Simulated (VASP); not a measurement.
All values below come from PBE GGA with D3 dispersion (Becke-Johnson damping), VASP's PBE PAW potentials (set 64) (plane waves; VASP).

VASP input:

KPOINTS:
```
kpoints
0
G
12 12 1
0 0 0
```

### POSCAR
```
Bi2Te3 bilayer
67.4596610
  0.0648080271   0.0000000000   0.0000000000
 -0.0324040135   0.0561253939   0.0000000000
  0.0000000000   0.0000000000   0.4999999970
Bi Te
4 6
Cartesian
 -0.0000000324   0.0374169480   0.1443776628
  0.0648080271   0.0000000000   0.2953173721
  0.0324040135   0.0561253939   0.2046826249
  0.0324040459   0.0187084459   0.3556223342
  0.0648080271   0.0000000000   0.1187170046
  0.0324040459   0.0187084459   0.1745850802
 -0.0000000324   0.0374169480   0.2305144198
  0.0324040459   0.0187084459   0.2694855773
 -0.0000000324   0.0374169480   0.3254149168
  0.0324040135   0.0561253939   0.3812829924
```

**INCAR**
```
LORBIT=11   # lm-projected
GGA=PE
NELMIN=4
IVDW=12   # D3, Becke-Johnson
ALGO=Normal
LMAXMIX=4   # l cut-off of mixed one-centre charges
LWAVE=.FALSE.
LCHARG=.FALSE.
ENCUT=400
NELM=100
ISMEAR=0   # Gaussian
PREC=Normal
LASPH=.TRUE.   # aspherical one-centre terms
SIGMA=0.05   # width (eV)
LREAL=.FALSE.
LVHAR=.TRUE.
SYSTEM=Bi2Te3 bilayer
EDIFF=1E-6
```

POTCAR, in this order: Bi_d Te (PBE.64 set). Program: vasp_std. Read from the step before: WAVECAR.

Output of the run:

File OUTCAR:
```
 ion  position               nearest neighbor table
   1  0.333  0.667  0.289-   5 3.06   5 3.06   5 3.06   6 3.24   6 3.24   6 3.24
   2  0.000  0.000  0.591-   8 3.07   8 3.07   8 3.07   9 3.24   9 3.24   9 3.24
   3  0.000  0.000  0.409-   7 3.07   7 3.07   7 3.07   6 3.24   6 3.24   6 3.24
   4  0.667  0.333  0.711-  10 3.06  10 3.06  10 3.06   9 3.24   9 3.24   9 3.24
   5  0.000  0.000  0.237-   1 3.06   1 3.06   1 3.06
   6  0.667  0.333  0.349-   3 3.24   3 3.24   3 3.24   1 3.24   1 3.24   1 3.24
   7  0.333  0.667  0.461-   3 3.07   3 3.07   3 3.07   8 3.64   8 3.64   8 3.64
   8  0.667  0.333  0.539-   2 3.07   2 3.07   2 3.07   7 3.64   7 3.64   7 3.64
   9  0.333  0.667  0.651-   2 3.24   2 3.24   2 3.24   4 3.24   4 3.24   4 3.24
  10  0.000  0.000  0.763-   4 3.06   4 3.06   4 3.06
  LATTYP: Found a hexagonal cell.
 ALAT       =     4.3719275373
 C/A-ratio  =     7.7150936314
 Subroutine PRICEL returns:
 Original cell was already a primitive cell.
 Subroutine GETGRP returns: Found 12 space group operations
The static configuration has the point symmetry D_3d.
The dynamic configuration has the point symmetry D_3d.
 Subroutine INISYM returns: Found 12 space group operations
 Subroutine IBZKPT returns following result:
 Found     19 irreducible k-points:

 Following reciprocal coordinates:
            Coordinates               Weight
  0.000000  0.000000  0.000000      1.000000
  0.083333  0.000000  0.000000      6.000000
  0.166667 -0.000000  0.000000      6.000000
  0.250000  0.000000  0.000000      6.000000
  0.333333 -0.000000  0.000000      6.000000
  0.416667 -0.000000  0.000000      6.000000
  0.500000  0.000000  0.000000      3.000000
  0.083333  0.083333  0.000000      6.000000
  0.166667  0.083333  0.000000     12.000000
  0.250000  0.083333  0.000000     12.000000
  0.333333  0.083333  0.000000     12.000000
  0.416667  0.083333  0.000000     12.000000
  0.166667  0.166667  0.000000      6.000000
  0.250000  0.166667  0.000000     12.000000
  0.333333  0.166667  0.000000     12.000000
...
```

### OSZICAR
```
       N       E                     dE             d eps       ncg     rms          rms(c)
DAV:   1    -0.366572513832E+02   -0.36657E+02   -0.34001E-03  2652   0.674E-01    0.860E-02
DAV:   2    -0.366576968613E+02   -0.44548E-03   -0.97195E-04  3009   0.542E-01    0.108E-01
DAV:   3    -0.366563366980E+02    0.13602E-02   -0.16506E-04  2862   0.479E-01    0.746E-03
DAV:   4    -0.366563551609E+02   -0.18463E-04   -0.19667E-04  2320   0.106E-01    0.964E-03
DAV:   5    -0.366563557416E+02   -0.58064E-06   -0.42101E-06  1940   0.111E-02
   1 F= -.40675358E+02 E0= -.40675358E+02  d E =-.813375E-12
```

**OUTCAR**
```
------------------------ aborting loop because EDIFF is reached ----------------------------------------
 Edisp (eV)   -4.01900
  FORCE on cell =-STRESS in cart. coord.  units (eV):
  Direction    XX          YY          ZZ          XY          YZ          ZX
  --------------------------------------------------------------------------------------
  Total      -0.27428    -0.27428    -0.23018     0.00000     0.00000     0.00000
  in kB      -0.78708    -0.78708    -0.66054     0.00000     0.00000     0.00000
  external pressure =       -0.74 kB  Pullay stress =        0.00 kB
  volume of cell :      558.33
      direct lattice vectors                 reciprocal lattice vectors
     4.371927537  0.000000000  0.000000000     0.228732062  0.132058527  0.000000000
    -2.185963769  3.786200045  0.000000000     0.000000000  0.264117054  0.000000000
     0.000000000  0.000000000 33.729830300     0.000000000  0.000000000  0.029647347
 POSITION                                       TOTAL-FORCE (eV/Angst)
 -----------------------------------------------------------------------------------
     -0.00000      2.52413      9.73967        -0.000000      0.000000     -0.005368
      0.00000      0.00000     19.92201        -0.000000     -0.000000     -0.016518
      0.00000      0.00000     13.80782        -0.000000      0.000000      0.016518
      2.18597      1.26207     23.99016         0.000000      0.000000      0.005368
      0.00000      0.00000      8.00861        -0.000000      0.000000      0.004787
      2.18597      1.26207     11.77745        -0.000000      0.000000     -0.002245
     -0.00000      2.52413     15.55042         0.000000      0.000000     -0.000493
      2.18597      1.26207     18.17941        -0.000000      0.000000      0.000493
     -0.00000      2.52413     21.95238         0.000000     -0.000000      0.002245
      0.00000      0.00000     25.72122         0.000000     -0.000000     -0.004787
 -----------------------------------------------------------------------------------
    total drift:                                0.000000      0.000000      0.000000
  FREE ENERGIE OF THE ION-ELECTRON SYSTEM (eV)
  ---------------------------------------------------
  free  energy   TOTEN  =       -40.6753576213 eV

  energy  without entropy=      -40.6753576213  energy(sigma->0) =      -40.67535762

 total charge

# of ion       s       p       d       tot
------------------------------------------
    1        1.604   1.119   9.948  12.671
    2        1.601   1.132   9.947  12.681
    3        1.601   1.132   9.947  12.681
    4        1.604   1.119   9.948  12.671
    5        1.395   1.938   0.018   3.351
    6        1.383   1.985   0.023   3.390
    7        1.406   1.916   0.025   3.347
    8        1.406   1.916   0.025   3.347
    9        1.383   1.985   0.023   3.390
   10        1.395   1.938   0.018   3.351
--------------------------------------------------
tot         14.778  16.178  39.923  70.879
```
(Selected blocks of OUTCAR.)

The cell is a sheet with vacuum, built from Bi2Te3 (tetradymite).
